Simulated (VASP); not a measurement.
# In₃Cu: molecular dynamics at constant energy

In₃Cu, P6_3/mmc (no. 194), 8 atoms in the cell. PBE, molecular dynamics; PAW potentials In, Cu (PBE set).

Ensemble: NVE; Starting temperature (K): 1000.

## Input

INCAR:
```
  ALGO = Fast
  EDIFF = 1E-6
  ENCUT = 300
  GGA = PE
  IBRION = 0
  ISIF = 2
  ISMEAR = -1
  ISYM = 0
  KPAR = 2
  LASPH = True
  LCHARG = False
  LREAL = Auto
  LWAVE = False
  MDALGO = 2
  NELM = 60
  NELMIN = 4
  NSW = 60
  POTIM = 3.0
  PREC = Normal
  RANDOM_SEED = 785304 0 0
  SIGMA = 0.05
  SMASS = -3
  TEBEG = 1000
```

KPOINTS:
```
k-points
0
Gamma
  2 2 3
```

POSCAR:
```
In3Cu
1.0
    7.0476179029      0.0000000000      0.0000000000
   -3.5238089515      6.1034161401      0.0000000000
    0.0000000000      0.0000000000      4.4287600000
In Cu
6 2
Direct
    0.1804970050      0.3609940100      0.2500000000
    0.1804970050      0.8195029950      0.2500000000
    0.6390059900      0.8195029950      0.2500000000
    0.8195029950      0.6390059900      0.7500000000
    0.8195029950      0.1804970050      0.7500000000
    0.3609940100      0.1804970050      0.7500000000
    0.3333333333      0.6666666667      0.7500000000
    0.6666666667      0.3333333333      0.2500000000
```

Commands:
```
cat potpaw_PBE.64/In/POTCAR potpaw_PBE.64/Cu/POTCAR > POTCAR
mpirun -np 2 vasp_std > vasp.out
```

## Result

- Spread of the conserved energy (meV/atom): 0.29
- Rise of the mean potential energy above the start (meV/atom): 47.0
- Mean temperature (K): 588
- Electronic steps per ionic step after the first: 4.8

Course of the run:

| Time (fs) | Temperature (K) | Potential energy less the first (meV/atom) | Conserved energy less the first (meV/atom) |
|---|---|---|---|
| 3 | 1003 | 0.0 | 0.00 |
| 18 | 973 | 3.4 | 0.00 |
| 30 | 846 | 17.7 | 0.01 |
| 45 | 567 | 49.3 | 0.08 |
| 57 | 362 | 72.6 | 0.17 |
| 72 | 332 | 76.0 | 0.16 |
| 84 | 463 | 61.1 | 0.09 |
| 99 | 585 | 47.3 | 0.09 |
| 111 | 560 | 50.2 | 0.16 |
| 126 | 456 | 62.1 | 0.26 |
| 138 | 423 | 65.9 | 0.29 |
| 153 | 503 | 56.8 | 0.29 |
| 165 | 621 | 43.5 | 0.27 |
| 180 | 730 | 31.2 | 0.27 |

The mean temperature lies below the starting 1000 K, since the atoms start on their sites and part of their kinetic energy turns into potential energy.

REPORT:
```
MDALGO =   2
               SCALING =       0
                 CNEXP =     9.000   14.000
           RANDOM_SEED =            785304                0                0

   original number of atomic DOF:         21
   number of independent constraints:      0
   number of active DOF:                  21

========================================
         MD step No.       1
========================================

  Atomic velocities initialized by STEP_tb

  >Energies
                    E_tot             E_pot             E_kin               EPS                ES
   e_b>   -0.20140082E+02   -0.21047391E+02    0.90730861E+00    0.00000000E+00    0.00000000E+00

  >Temperature
               T_sim     T_inst
   tmprt>   1000.000   1002.744

  >Thermostat:
           s(n+1) sdot(n+1)      s(n)   sdot(n)        Qs
   s_b>   0.00000   0.00000   0.00000   0.00000  -3.00000

           RANDOM_SEED =            785304               48                0

[... steps left out ...]

========================================
         MD step No.      60
========================================

  >Energies
                    E_tot             E_pot             E_kin               EPS                ES
   e_b>   -0.20137940E+02   -0.20798100E+02    0.66015915E+00    0.00000000E+00    0.00000000E+00

  >Temperature
               T_sim     T_inst
   tmprt>   1000.000    729.598

  >Thermostat:
           s(n+1) sdot(n+1)      s(n)   sdot(n)        Qs
   s_b>   0.00000   0.00000   0.00000   0.00000  -3.00000

           RANDOM_SEED =            785304               48                0
```

OSZICAR:
```
N       E                     dE             d eps       ncg     rms          rms(c)
DAV:   1     0.185596703343E+03    0.18560E+03   -0.10114E+04   400   0.910E+02
DAV:   2    -0.101112071367E+02   -0.19571E+03   -0.18960E+03   401   0.252E+02
DAV:   3    -0.222536834144E+02   -0.12142E+02   -0.11791E+02   560   0.701E+01
DAV:   4    -0.228675594363E+02   -0.61388E+00   -0.59286E+00   552   0.139E+01
DAV:   5    -0.228927663868E+02   -0.25207E-01   -0.25158E-01   575   0.278E+00    0.149E+01
RMM:   6    -0.250071744458E+02   -0.21144E+01   -0.59714E+01   406   0.941E+01    0.124E+01
RMM:   7    -0.213446356951E+02    0.36625E+01   -0.18104E+01   400   0.602E+01    0.405E+00
RMM:   8    -0.210662016881E+02    0.27843E+00   -0.25989E+00   400   0.197E+01    0.222E+00
RMM:   9    -0.210369318885E+02    0.29270E-01   -0.48731E-01   430   0.763E+00    0.308E-01
RMM:  10    -0.210468204207E+02   -0.98885E-02   -0.13157E-01   471   0.235E+00    0.411E-01
RMM:  11    -0.210468807212E+02   -0.60301E-04   -0.33120E-02   450   0.144E+00    0.112E-01
RMM:  12    -0.210473195402E+02   -0.43882E-03   -0.10212E-02   502   0.511E-01    0.116E-01
[... left out ...]
     58 T=   698. E= -.20137976E+02 F= -.20769335E+02 E0= -.20750451E+02  EK= 0.63136E+00 SP= 0.00E+00 SK= 0.00E+00
     59 T=   716. E= -.20137934E+02 F= -.20785902E+02 E0= -.20766687E+02  EK= 0.64797E+00 SP= 0.00E+00 SK= 0.00E+00
[... last step whole ...]
       N       E                     dE             d eps       ncg     rms          rms(c)
DAV:   1    -0.207980844556E+02   -0.12183E-01   -0.65668E-03   676   0.939E-01    0.377E-03
RMM:   2    -0.207980964879E+02   -0.12032E-04   -0.12385E-04   410   0.792E-02    0.453E-03
RMM:   3    -0.207980989552E+02   -0.24672E-05   -0.27058E-05   410   0.465E-02    0.207E-03
RMM:   4    -0.207980995533E+02   -0.59818E-06   -0.57460E-06   301   0.169E-02
     60 T=   730. E= -.20137940E+02 F= -.20798100E+02 E0= -.20778492E+02  EK= 0.66016E+00 SP= 0.00E+00 SK= 0.00E+00
```

Limits: 180 fs of 8 atoms are too short for converged averages; the cell is only 4.4 Å across, so each atom moves in step with near copies of itself.

VASP 6.6.1 took 236 s on 2 cores (Intel Xeon Platinum 8488C (Sapphire Rapids)), a shared host.
